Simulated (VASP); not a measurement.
Here is the system:

```xyz
1
Lattice="-1.8327 1.8327 1.8327 1.8327 -1.8327 1.8327 1.8327 1.8327 -1.8327" Properties=species:S:1:pos:R:3 pbc="T T T"
Ba     0.0000     0.0000     0.0000
```

Calculation: LDA (Ceperley-Alder, Perdew-Zunger), VASP's LDA PAW potentials (set 64) (plane waves; VASP). Numerical set-up: 500 eV cut-off, 14×14×14 Γ-centred mesh, first-order Methfessel-Paxton smearing of 0.10 eV, potentials Ba_sv.

Question: The ions, cell shape and volume at an external pressure of 30.0 GPa are relaxed. What does this cell relax into?

Answer: 
```xyz
1
Lattice="-1.8317 1.8317 1.8317 1.8317 -1.8317 1.8317 1.8317 1.8317 -1.8317" Properties=species:S:1:pos:R:3 pbc="T T T"
Ba     0.0000     0.0000     0.0000
```
Space group Im-3m (229), at a tolerance of 0.03 Å.

The starting cell was already compressed to nearly the target pressure, so this run only makes a small final correction, of the size that resetting the plane-wave basis can cause. It doesn't show the compression from ambient pressure. The ionic steps:

```tsv
step	E(σ→0) (eV)	max force (eV/Å)	pressure (GPa)	volume (Å³)
1	-0.7986	0.000	29.79	24.62
2	-0.7767	0.000	30.46	24.50
3	-0.7917	0.000	29.99	24.58
```

This is Ba in the bcc structure, relaxed under an external pressure of 30 GPa. Real barium leaves bcc for other structures well below this pressure, so the cell is hypothetical here. Symmetry was kept, so distortions that lower it aren't found.
